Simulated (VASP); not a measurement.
Calculation: PBEsol GGA, VASP's PBE PAW potentials (set 64) (plane waves; VASP).

Input for VASP

**INCAR**
```
# general
SYSTEM  =AlN
PREC    =Accurate
ENCUT   =520
LREAL   =F
LASPH   =T

# electronic loop
EDIFF   =1E-7
NELM    =100
ALGO    =Normal

# smearing
ISMEAR  =0
SIGMA   =0.01

# functional
GGA     =PS

# ions
ISIF    =2

# output
LWAVE   =F
LCHARG  =F

# other
LCALCPOL=T
DIPOL   =0.123 0.137 0.151
```

### KPOINTS
```
Regular mesh
0
G
 9 9 5
0 0 0
```

### POSCAR
```
AlN
1
    1.5566497979    -2.6961965337     0.0000000000
    1.5566497979     2.6961965337     0.0000000000
    0.0000000000     0.0000000000     4.9837267432
Al N
2 2
Direct
  0.6666670000   0.3333330000   0.4498536341
  0.3333330000   0.6666670000  -0.0501463659
  0.6666670000   0.3333330000   0.9321463659
  0.3333330000   0.6666670000   0.4321463659
```

POTCAR, in this order: Al N (PBE.64 set). Program: vasp_std.

The resulting files:

### OSZICAR
```
       N       E                     dE             d eps       ncg     rms          rms(c)
DAV:   1     0.528624574256E+02    0.52862E+02   -0.76811E+03   864   0.120E+03
DAV:   2    -0.313892382731E+02   -0.84252E+02   -0.79081E+02  1312   0.225E+02
DAV:   3    -0.351788679837E+02   -0.37896E+01   -0.37753E+01  1132   0.524E+01
DAV:   4    -0.352088284593E+02   -0.29960E-01   -0.29954E-01   992   0.541E+00
DAV:   5    -0.352092918692E+02   -0.46341E-03   -0.46338E-03  1100   0.680E-01    0.123E+01
DAV:   6    -0.303783265780E+02    0.48310E+01   -0.17073E+01  1052   0.313E+01    0.448E+00
DAV:   7    -0.303506962230E+02    0.27630E-01   -0.72213E-01   956   0.631E+00    0.293E+00
DAV:   8    -0.303149871729E+02    0.35709E-01   -0.87619E-02  1044   0.299E+00    0.447E-01
DAV:   9    -0.303100884470E+02    0.48987E-02   -0.19383E-02  1120   0.103E+00    0.242E-01
DAV:  10    -0.303103888669E+02   -0.30042E-03   -0.12334E-03   992   0.278E-01    0.129E-01
DAV:  11    -0.303103282618E+02    0.60605E-04   -0.15056E-04  1076   0.106E-01    0.223E-02
DAV:  12    -0.303103287670E+02   -0.50526E-06   -0.28356E-06   996   0.173E-02    0.623E-03
DAV:  13    -0.303103283631E+02    0.40398E-06   -0.22773E-06  1088   0.115E-02    0.176E-03
DAV:  14    -0.303103283798E+02   -0.16748E-07   -0.47347E-08   608   0.235E-03
   1 F= -.30310328E+02 E0= -.30310328E+02  d E =-.507113E-24
```

**OUTCAR**
```
------------------------ aborting loop because EDIFF is reached ----------------------------------------
  FORCE on cell =-STRESS in cart. coord.  units (eV):
  Direction    XX          YY          ZZ          XY          YZ          ZX
  --------------------------------------------------------------------------------------
  Total        4.8132578      4.8132578     -3.2021799      0.0000000      0.0000000      0.0000000
  in kB      184.3414600    184.3414592   -122.6392895      0.0000000      0.0000000      0.0000000
  external PRESSURE =      82.0145433 kB  Pullay stress =       0.0000000 kB
  volume of cell :       41.83
      direct lattice vectors                 reciprocal lattice vectors
     1.556649798 -2.696196534  0.000000000     0.321202624 -0.185446422  0.000000000
     1.556649798  2.696196534  0.000000000     0.321202624  0.185446422  0.000000000
     0.000000000  0.000000000  4.983726743     0.000000000  0.000000000  0.200653056
 POSITION                                       TOTAL-FORCE (eV/Angst)
 -----------------------------------------------------------------------------------
      1.55665     -0.89873      2.24195         0.000000     -0.000000      0.519898
      1.55665      0.89873      4.73381         0.000000      0.000000      0.519898
      1.55665     -0.89873      4.64556        -0.000000     -0.000000     -0.519898
      1.55665      0.89873      2.15370        -0.000000     -0.000000     -0.519898
 -----------------------------------------------------------------------------------
    total drift:                                0.000000      0.000854      0.000049
  FREE ENERGIE OF THE ION-ELECTRON SYSTEM (eV)
  ---------------------------------------------------
  free  energy   TOTEN  =       -30.3103283798 eV

  energy  without entropy=      -30.3103283798  energy(sigma->0) =      -30.31032838

            Ionic dipole moment: p[ion]=(    -6.47566    -0.60395     3.01309 ) |e| Angst

 Total electronic dipole moment: p[elc]=(    -0.00000     0.00001    -4.52259 ) |e| Angst
```
(Selected blocks of OUTCAR.)

**OUTCAR**
```
 val. band max:        7.2110378550   @ k =   0.0000   0.0000   0.0000

 cond. band min:       9.9174067115   @ k =   0.0000   0.0000   0.0000


 Fermi energy:         7.2779405013

 k-point     1 :       0.0000    0.0000    0.0000
  band No.  band energies     occupation
      1      -9.1554      2.00000
      2      -7.0546      2.00000
      3       0.3980      2.00000
      4       4.6569      2.00000
      5       4.6569      2.00000
      6       5.3006      2.00000
      7       5.3006      2.00000
      8       7.2110      2.00000
      9       9.9174      0.00000
     10      12.8346      0.00000
     11      16.9647      0.00000
     12      16.9794      0.00000

 k-point     2 :       0.1111   -0.0000    0.0000
  band No.  band energies     occupation
      1      -8.9965      2.00000
      2      -6.9596      2.00000
      3       0.5871      2.00000
      4       4.0245      2.00000
      5       4.4882      2.00000
      6       4.6922      2.00000
      7       5.2796      2.00000
      8       7.1128      2.00000
      9      10.5187      0.00000
     10      13.4006      0.00000
     11      15.7800      0.00000
     12      16.6079      0.00000

 k-point     3 :       0.2222   -0.0000    0.0000
  band No.  band energies     occupation
      1      -8.5453      2.00000
      2      -6.7200      2.00000
      3       1.1401      2.00000
      4       2.6325      2.00000
      5       3.5149      2.00000
      6       4.1341      2.00000
      7       5.1799      2.00000
      8       6.7592      2.00000
      9      11.6100      0.00000
     10      13.6940      0.00000
     11      15.2080      0.00000
     12      15.4677      0.00000

 k-point     4 :       0.3333   -0.0000    0.0000
  band No.  band energies     occupation
      1      -7.8946      2.00000
      2      -6.4820      2.00000
      3       1.2705      2.00000
      4       1.9989      2.00000
      5       2.3827      2.00000
      6       3.7996      2.00000
...
```

The compound is AlN in the wurtzite structure. It was relaxed first.
